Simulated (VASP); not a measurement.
Set up this calculation in VASP 6.6.1, as the native input.

* Task: single point
* Functional: PBE
* Potentials or basis: VASP PAW PBE potentials, release 64 (Ta_pv, Ge_d)
* Cutoff: 520 eV
* k mesh: 18 × 18 × 1
* Occupations: gaussian, width 0.1 eV
* Spin: no spin polarisation
* Dipole correction: yes
* Further INCAR settings: ALGO = Fast; EDIFF = 1e-06; NBANDS = 26

The structure of TaGe2 lies in POSCAR:

```
TaGe2
1.0
    2.9083927123      0.0000000021      0.0000000000
   -1.4541963580      2.5187419720      0.0000000000
    0.0000000000      0.0000000000     30.6451098400
Ta Ge
1 2
Direct
    0.0000000000      0.0000000000      0.2936847036
    0.6666666667      0.3333333333      0.3704761423
    0.3333333333      0.6666666667      0.2168932649
```

The cell was built by a generator and needn't be a form met in nature.

The cell isn't the ideal one: species swapped into a sheet of the EuAs2 type.

The input as run:

INCAR

```
PREC     = Accurate       # precision mode
ENCUT    = 520            # plane-wave cutoff, eV
EDIFF    = 1E-6           # SCF threshold, eV
ISMEAR   = 0              # smearing method
SIGMA    = 0.1            # smearing width, eV
LREAL    = F              # projectors in reciprocal space
LASPH    = T              # aspherical terms in the spheres
NELM     = 100            # most SCF steps
ALGO     = Fast           # electronic algorithm
ISIF     = 2              # what is computed and relaxed
LWAVE    = F              # write WAVECAR
LCHARG   = F              # write CHGCAR
LDIPOL   = T            
IDIPOL   = 3            
DIPOL    = 0.5 0.5 0.294
GGA      = PE             # functional
NBANDS   = 26             # bands
```

KPOINTS

```
Automatic mesh
0
Gamma
  18 18 1
```

Potentials or basis: VASP PAW PBE potentials, release 64 (Ta_pv, Ge_d).

Launch:

```console
$ cat potpaw_PBE.64/Ta_pv/POTCAR potpaw_PBE.64/Ge_d/POTCAR > POTCAR
$ mpirun -np 1 vasp_std > vasp.out
```

It gave:

```
Largest force          : 0.010 eV/Å
Band gap on the k mesh : none (metal or under the smearing width)
```

It took 4.5 min on 1 thread of Intel(R) Xeon(R) Platinum 8488C (Sapphire Rapids), with other jobs on the host, peak memory 0.49 GiB.
